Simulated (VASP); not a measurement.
# SiNH₂F: screened Coulomb integrals of an active space by constrained RPA

SiNH₂F, molecule in box, 5 atoms in the cell.

| Functional | Screened Coulomb integral, mean over all pairs of target states (eV) | Bare Coulomb integral, mean over all pairs (eV) | Screened exchange between different states, mean (eV) | Bare exchange between different states, mean (eV) | Time (s) |
|---|---|---|---|---|---|
| LDA | 7.32 | 9.56 | 0.91 | 1.37 | 290 |
| PBE | 7.32 | 9.54 | 0.91 | 1.38 | 329 |
| r2SCAN | 7.57 | 9.66 | 0.97 | 1.43 | 793 |
| PBE0 | 7.70 | 9.48 | 0.97 | 1.38 | 246 |
| HSE06 | 7.56 | 9.50 | 0.96 | 1.39 | 380 |

Limits: the cutoff lies under the usual one of these potentials, so the numbers hold a basis-set error; the molecule sits in a small periodic box, and no larger one was tried.

## Input of the first row

INCAR.step1:
```
ENCUT = 420
PREC = Accurate
ISMEAR = -1
SIGMA = 0.02
LASPH = T
EDIFF = 1E-7
GGA = CA
ALGO = Normal
NELM = 150
LWAVE = T
LCHARG = F
```

INCAR.step2, as INCAR.step1 but for:
```
- ALGO = Normal
- NELM = 150
+ ALGO = Exact
+ NELM = 1
+ NBANDS = 129
+ LOPTICS = T
```

INCAR.step3:
```
ENCUT = 420
PREC = Accurate
ISMEAR = -1
SIGMA = 0.02
LASPH = T
GGA = CA
ALGO = CRPA
NBANDS = 132
ENCUTGW = 90
PRECFOCK = Fast
LOCALIZED_BASIS = BLOCH
LWAVE = F
LCHARG = F
NCRPA_BANDS = 9 10
NTARGET_STATES = 9 10
```

KPOINTS:
```
k-points
0
Gamma
  1 1 1
```

POSCAR:
```
SiH2NF
1.0
    7.8800000000      0.0000000000      0.0000000000
    0.0000000000      7.2400000000      0.0000000000
    0.0000000000      0.0000000000      6.8000000000
N Si F H
1 1 1 2
Direct
    0.4306916200      0.5348204400      0.4361985400
    0.5014276600      0.3450828700      0.5591691200
    0.6828109200      0.4258563600      0.6321691200
    0.4949936500      0.6549171300      0.4229926500
    0.3171890800      0.5374447600      0.3678308800
```

Commands (each step's output is kept before the next begins):
```
cat potpaw_LDA.64/N_GW/POTCAR potpaw_LDA.64/Si_GW/POTCAR potpaw_LDA.64/F_GW/POTCAR potpaw_LDA.64/H_GW/POTCAR > POTCAR
cp INCAR.step1 INCAR
mpirun -np 4 vasp_std > vasp.out
cp INCAR.step2 INCAR
mpirun -np 4 vasp_std > vasp.out
cp INCAR.step3 INCAR
mpirun -np 4 vasp_std > vasp.out
```

Changes of the last row against the first:
```
(all steps)
- GGA = CA
+ GGA = PE
+ LHFCALC = True
+ HFSCREEN = 0.2
- cat potpaw_LDA.64/N_GW/POTCAR potpaw_LDA.64/Si_GW/POTCAR potpaw_LDA.64/F_GW/POTCAR potpaw_LDA.64/H_GW/POTCAR > POTCAR
+ cat potpaw_PBE.64/N_GW/POTCAR potpaw_PBE.64/Si_GW/POTCAR potpaw_PBE.64/F_GW/POTCAR potpaw_PBE.64/H_GW/POTCAR > POTCAR
```

VASP 6.6.1 took 290 s on 4 cores (Intel Xeon 6975P-C (Granite Rapids)), a shared host.
